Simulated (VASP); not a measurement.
Calculation: modified Becke-Johnson potential (mBJ) with spin-orbit coupling, VASP's PBE PAW potentials (set 64) (plane waves; VASP).

A VASP calculation is set up with these files.

### INCAR
```
! general
SYSTEM     = Ga3InP4
PREC       = Accurate
ENCUT      = 400
LREAL      = .FALSE.
LASPH      = .TRUE.

! electronic loop
EDIFF      = 1E-6
NELM       = 200
ALGO       = Normal
LMAXMIX    = 4
LMIXTAU    = .TRUE.

! smearing
ISMEAR     = 0
SIGMA      = 0.05

! functional
METAGGA    = MBJ
GGA_COMPAT = .FALSE.

! spin
MAGMOM     = 24*0
LSORBIT    = .TRUE.

! ions
ISIF       = 0

! output
LWAVE      = .FALSE.
LCHARG     = .FALSE.
```

POSCAR:
```
Ga3InP4
1
    5.6166650013     0.0000000000     0.0000000000
    0.0000000000     5.6166650013     0.0000000000
    0.0000000000     0.0000000000     5.6166650013
In P Ga
1 4 3
Direct
  1.0000000000   0.0000000000   1.0000000000
  0.2599215239   0.2599215239   0.2599215239
  0.7400784761   0.7400784761   0.2599215239
  0.7400784761   0.2599215239   0.7400784761
  0.2599215239   0.7400784761   0.7400784761
  0.5000000000   0.5000000000   1.0000000000
  0.5000000000   0.0000000000   0.5000000000
  1.0000000000   0.5000000000   0.5000000000
```

### KPOINTS
```
Automatic mesh
0
G
  4 4 4
```

POTCAR, in this order: In_d P Ga_d (PBE.64 set). Program: vasp_ncl. Read from the step before: WAVECAR.

The resulting files:

### OUTCAR
```
 ion  position               nearest neighbor table
   1  0.000  0.000  0.000-   2 2.53   3 2.53   4 2.53   5 2.53
   2  0.260  0.260  0.260-   6 2.40   7 2.40   8 2.40   1 2.53
   3  0.740  0.740  0.260-   6 2.40   7 2.40   8 2.40   1 2.53
   4  0.740  0.260  0.740-   6 2.40   7 2.40   8 2.40   1 2.53
   5  0.260  0.740  0.740-   6 2.40   7 2.40   8 2.40   1 2.53
   6  0.500  0.500  0.000-   2 2.40   3 2.40   4 2.40   5 2.40
   7  0.500  0.000  0.500-   2 2.40   3 2.40   4 2.40   5 2.40
   8  0.000  0.500  0.500-   2 2.40   3 2.40   4 2.40   5 2.40
  LATTYP: Found a simple cubic cell.
 ALAT       =     5.6166650013
 Subroutine PRICEL returns:
 Original cell was already a primitive cell.
 Subroutine GETGRP returns: Found 24 space group operations
The static configuration has the point symmetry T_d .
The dynamic configuration has the point symmetry T_d .
The overall configuration has the point symmetry T_d .
 Subroutine INISYM returns: Found 24 space group operations
 Subroutine IBZKPT returns following result:
 Found     11 irreducible k-points:

 Following reciprocal coordinates:
            Coordinates               Weight
  0.000000  0.000000  0.000000      1.000000
  0.250000  0.000000  0.000000      6.000000
  0.500000  0.000000  0.000000      3.000000
  0.250000  0.250000  0.000000     12.000000
  0.500000  0.250000  0.000000     12.000000
  0.500000  0.500000  0.000000      3.000000
  0.250000  0.250000  0.250000      4.000000
 -0.250000 -0.250000 -0.250000      4.000000
  0.500000  0.250000  0.250000     12.000000
  0.500000  0.500000  0.250000      6.000000
  0.500000  0.500000  0.500000      1.000000
   k-points           NKPTS =     11   k-points in BZ     NKDIM =     11   number of bands    NBANDS=     86
   number of dos      NEDOS =    301   number of ions     NIONS =      8
   total plane-waves  NPLWV =  64000
   dimension x,y,z NGX =    40 NGY =   40 NGZ =   40
   dimension x,y,z NGXF=    80 NGYF=   80 NGZF=   80
   ions per type =               1   4   3
...
```

File OSZICAR:
```
       N       E                     dE             d eps       ncg     rms          rms(c)
DAV:   1     0.699693564956E+03    0.69969E+03   -0.67864E+00  2558   0.265E+01    0.292E+00
DAV:   2     0.699108040534E+03   -0.58552E+00   -0.66550E+00  1952   0.158E+01    0.594E+00
DAV:   3     0.699489014350E+03    0.38097E+00   -0.50848E-01  2248   0.524E+00    0.548E+00
DAV:   4     0.699960160282E+03    0.47115E+00   -0.63381E-02  2066   0.181E+00    0.494E+00
DAV:   5     0.701909498879E+03    0.19493E+01   -0.20097E-01  1998   0.272E+00    0.189E+00
DAV:   6     0.703087629137E+03    0.11781E+01   -0.43680E-01  1928   0.317E+00    0.103E+00
DAV:   7     0.703170880776E+03    0.83252E-01   -0.31258E-02  2538   0.102E+00    0.106E+00
DAV:   8     0.703153233875E+03   -0.17647E-01   -0.14275E-03  2316   0.264E-01    0.115E+00
DAV:   9     0.703209100657E+03    0.55867E-01   -0.29581E-03  2132   0.394E-01    0.803E-01
DAV:  10     0.703147048921E+03   -0.62052E-01   -0.34485E-02  2422   0.131E+00    0.527E-01
DAV:  11     0.703182847903E+03    0.35799E-01   -0.84449E-03  2186   0.619E-01    0.307E-01
DAV:  12     0.703228623208E+03    0.45775E-01   -0.47815E-04  2290   0.118E-01    0.311E-01
DAV:  13     0.703236049088E+03    0.74259E-02   -0.36076E-04  2364   0.122E-01    0.234E-01
DAV:  14     0.703335770078E+03    0.99721E-01   -0.13314E-03  2196   0.209E-01    0.281E-01
DAV:  15     0.703334994984E+03   -0.77509E-03   -0.73004E-04  2114   0.157E-01    0.191E-01
DAV:  16     0.703322283513E+03   -0.12711E-01   -0.47533E-05  2480   0.428E-02    0.135E-01
DAV:  17     0.703298922892E+03   -0.23361E-01   -0.17651E-05  2060   0.263E-02    0.947E-02
DAV:  18     0.703266803813E+03   -0.32119E-01   -0.17122E-04  2234   0.757E-02    0.475E-02
DAV:  19     0.703255528577E+03   -0.11275E-01   -0.32313E-05  2512   0.326E-02    0.533E-02
DAV:  20     0.703255055309E+03   -0.47327E-03   -0.12588E-05  1778   0.179E-02    0.423E-02
DAV:  21     0.703264458465E+03    0.94032E-02   -0.39562E-06  1722   0.132E-02    0.131E-02
DAV:  22     0.703265389579E+03    0.93111E-03   -0.99209E-07  1346   0.629E-03    0.840E-03
DAV:  23     0.703268814154E+03    0.34246E-02   -0.39478E-07  1134   0.502E-03    0.416E-03
DAV:  24     0.703269784825E+03    0.97067E-03   -0.15954E-07  1102   0.339E-03    0.708E-03
DAV:  25     0.703269064383E+03   -0.72044E-03   -0.90028E-08  1108   0.284E-03    0.537E-03
DAV:  26     0.703268730448E+03   -0.33394E-03   -0.70914E-08  1102   0.239E-03    0.369E-03
DAV:  27     0.703268190192E+03   -0.54026E-03   -0.44506E-08  1108   0.164E-03    0.199E-03
DAV:  28     0.703268027987E+03   -0.16220E-03   -0.17287E-08  1102   0.121E-03    0.136E-03
DAV:  29     0.703267833023E+03   -0.19496E-03   -0.10668E-08  1108   0.683E-04    0.100E-03
DAV:  30     0.703267761092E+03   -0.71931E-04   -0.59959E-09  1102   0.572E-04    0.773E-04
DAV:  31     0.703267708185E+03   -0.52907E-04   -0.62881E-09  1090   0.537E-04    0.457E-04
DAV:  32     0.703267684527E+03   -0.23658E-04   -0.46592E-09  1084   0.429E-04    0.315E-04
DAV:  33     0.703267654627E+03   -0.29900E-04   -0.27951E-09  1072   0.327E-04    0.198E-04
DAV:  34     0.703267619548E+03   -0.35078E-04   -0.19389E-09  1072   0.272E-04    0.107E-04
DAV:  35     0.703267593627E+03   -0.25922E-04   -0.12960E-09  1072   0.220E-04    0.741E-05
DAV:  36     0.703267574229E+03   -0.19397E-04   -0.90002E-10  1072   0.212E-04    0.375E-05
DAV:  37     0.703267577626E+03    0.33966E-05   -0.60491E-10  1072   0.150E-04    0.882E-05
DAV:  38     0.703267574444E+03   -0.31817E-05   -0.47061E-10  1072   0.124E-04    0.117E-04
DAV:  39     0.703267574369E+03   -0.75195E-07   -0.35701E-10  1072   0.104E-04
   1 F= 0.70326757E+03 E0= 0.70326757E+03  d E =-.138726E-10  mag=     0.0000     0.0000    -0.0000
```

OUTCAR:
```
------------------------ aborting loop because EDIFF is reached ----------------------------------------
  volume of cell :      177.19
      direct lattice vectors                 reciprocal lattice vectors
     5.616665001  0.000000000  0.000000000     0.178041596  0.000000000  0.000000000
     0.000000000  5.616665001  0.000000000     0.000000000  0.178041596  0.000000000
     0.000000000  0.000000000  5.616665001     0.000000000  0.000000000  0.178041596
 POSITION                                       TOTAL-FORCE (eV/Angst)
 -----------------------------------------------------------------------------------
      0.00000      0.00000      0.00000        -0.000000      0.000000     -0.000000
      1.45989      1.45989      1.45989        -0.059347     -0.059347     -0.059347
      4.15677      4.15677      1.45989         0.059347      0.059347     -0.059347
      4.15677      1.45989      4.15677         0.059347     -0.059347      0.059347
      1.45989      4.15677      4.15677        -0.059347      0.059347      0.059347
      2.80833      2.80833      0.00000        -0.000000      0.000000     -0.000000
      2.80833      0.00000      2.80833        -0.000000      0.000000      0.000000
      0.00000      2.80833      2.80833        -0.000000      0.000000     -0.000000
 -----------------------------------------------------------------------------------
    total drift:                                0.000000      0.000000      0.000000
  FREE ENERGIE OF THE ION-ELECTRON SYSTEM (eV)
  ---------------------------------------------------
  free  energy   TOTEN  =       703.2675743691 eV

  energy  without entropy=      703.2675743691  energy(sigma->0) =      703.26757437

     CMBJ =    1.0000

     CMBJA=   -0.0120

     CMBJB=    1.0230

     CMBJE=    0.5000

    CMBJ =    1.2177

 Ion:    1  E_soc:     -0.0673830

 Ion:    2  E_soc:     -0.0009123

 Ion:    3  E_soc:     -0.0009123

 Ion:    4  E_soc:     -0.0009123

 Ion:    5  E_soc:     -0.0009123

 Ion:    6  E_soc:     -0.0104723

 Ion:    7  E_soc:     -0.0104723

 Ion:    8  E_soc:     -0.0104723
```
(Selected blocks of OUTCAR.)

**OUTCAR**
```
 val. band max:        4.4136198066   @ k =   0.0000   0.0000   0.0000

 cond. band min:       6.4602732263   @ k =   0.0000   0.0000   0.0000


 Fermi energy:         4.6255580450

 k-point     1 :       0.0000    0.0000    0.0000
  band No.  band energies     occupation
      1     -10.5489      1.00000
      2     -10.5489      1.00000
      3     -10.5358      1.00000
      4     -10.5358      1.00000
      5     -10.5358      1.00000
      6     -10.5358      1.00000
      7     -10.5081      1.00000
      8     -10.5081      1.00000
      9     -10.5080      1.00000
     10     -10.5080      1.00000
     11     -10.4842      1.00000
     12     -10.4842      1.00000
     13     -10.4087      1.00000
     14     -10.4087      1.00000
     15     -10.4087      1.00000
     16     -10.4087      1.00000
     17     -10.1005      1.00000
     18     -10.1005      1.00000
     19     -10.0918      1.00000
     20     -10.0918      1.00000
     21     -10.0918      1.00000
     22     -10.0918      1.00000
     23     -10.0229      1.00000
     24     -10.0229      1.00000
     25     -10.0176      1.00000
     26     -10.0176      1.00000
     27     -10.0176      1.00000
     28     -10.0176      1.00000
     29     -10.0067      1.00000
     30     -10.0067      1.00000
     31      -9.9965      1.00000
     32      -9.9965      1.00000
     33      -9.9965      1.00000
     34      -9.9965      1.00000
     35      -9.6217      1.00000
     36      -9.6217      1.00000
     37      -9.5049      1.00000
     38      -9.5049      1.00000
     39      -9.5048      1.00000
     40      -9.5048      1.00000
     41      -7.4043      1.00000
     42      -7.4043      1.00000
     43      -4.8385      1.00000
     44      -4.8385      1.00000
     45      -4.8385      1.00000
     46      -4.8385      1.00000
     47      -4.8367      1.00000
     48      -4.8367      1.00000
     49      -1.8151      1.00000
     50      -1.8151      1.00000
     51      -1.8151      1.00000
...
```

mBJ is a potential without an energy functional, so only the levels count.

The cell's shape comes from a PBE relaxation. It is a hypothetical ordered cell that stands for the zinc-blende alloy of GaP and InP. In its simple cubic zone, the X points of zinc blende fold onto Γ, so band edges that both lie at Γ don't show that the alloy's gap is direct.
